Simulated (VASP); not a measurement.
Input of a VASP 6.6.1 run:

INCAR

```
PREC = Accurate
ENCUT = 520
EDIFF = 1E-7
ISMEAR = -1
SIGMA = 0.02
LREAL = Auto
LASPH = True
NELM = 100
ALGO = Fast
ISIF = 2
LWAVE = False
LCHARG = False
GGA = PE
NBANDS = 56
```

The input KPOINTS:

```
regular mesh
0
Gamma
  2 2 1
```

File POSCAR:

```
B9PdN9
1.0
    7.5300000000      0.0000000000      0.0000000000
   -3.7650000000      6.5211710000      0.0000000000
    0.0000000000      0.0000000000     11.0000000000
B N Pd
9 9 1
Direct
   -0.0094364502     -0.0080102178      0.0903809091
   -0.0097677314      0.3251819343      0.0880567273
   -0.0093989669      0.6590081751      0.0892993636
    0.3235503123     -0.0081017658      0.0897544545
    0.3215168480      0.3243391409      0.0957158182
    0.3234134645      0.6590609263      0.0878100909
    0.6570125678     -0.0077929255      0.0890747273
    0.6581869718      0.3240884191      0.0946279091
    0.6582029362      0.6612252615      0.1010050000
    0.2124125591      0.1027241886      0.0913971818
    0.2118690817      0.4366234224      0.0874881818
    0.2125315823      0.7699755151      0.0872295455
    0.5457555812      0.1029154120      0.0902677273
    0.5456428054      0.4353618392      0.0977770000
    0.5452395227      0.7710466418      0.0888553636
    0.8792792397      0.1030931408      0.0895538182
    0.8795717849      0.4365438355      0.0891665455
    0.8808675265      0.7707509894      0.0916521818
    0.5529719938      0.5231166304      0.2890693636
```

Potentials or basis: VASP PAW PBE potentials, release 64 (B, N, Pd).

Launch:

```bash
$ cat potpaw_PBE.64/B/POTCAR potpaw_PBE.64/N/POTCAR potpaw_PBE.64/Pd/POTCAR > POTCAR
$ mpirun -np 1 vasp_std > vasp.out
```

Task: What does it give for the band gap on the k mesh?

Result: 1.46 eV, direct.

Task: Estimate the largest force.

Result: 0.225 eV/Å.

Forces on the atoms (eV/Å):
```
B   -0.007  0.010  0.006
B   -0.010  0.011  0.003
B   -0.002  0.008 -0.002
B   -0.004  0.007 -0.001
B   -0.018  0.001  0.015
B   -0.008  0.012 -0.018
B   -0.006  0.012 -0.009
B   -0.001  0.010  0.017
B   -0.008  0.028 -0.001
N   -0.004  0.015  0.003
N    0.004  0.012  0.003
N   -0.006  0.011 -0.005
N   -0.007  0.007  0.000
N   -0.021  0.007  0.012
N   -0.002  0.006 -0.021
N   -0.006  0.011  0.000
N   -0.001  0.013 -0.001
N   -0.008  0.011 -0.004
Pd   0.114 -0.194  0.003
```

Caveat: the k mesh is coarse (spacing up to 0.48 Å⁻¹), so the values aren't converged.

Time and hardware: the PBE single point behind this (19 atoms in its input) took 2.5 min of wall time on one MPI rank of Intel Xeon 6975P-C (Granite Rapids). The host was shared, so the time is rough.
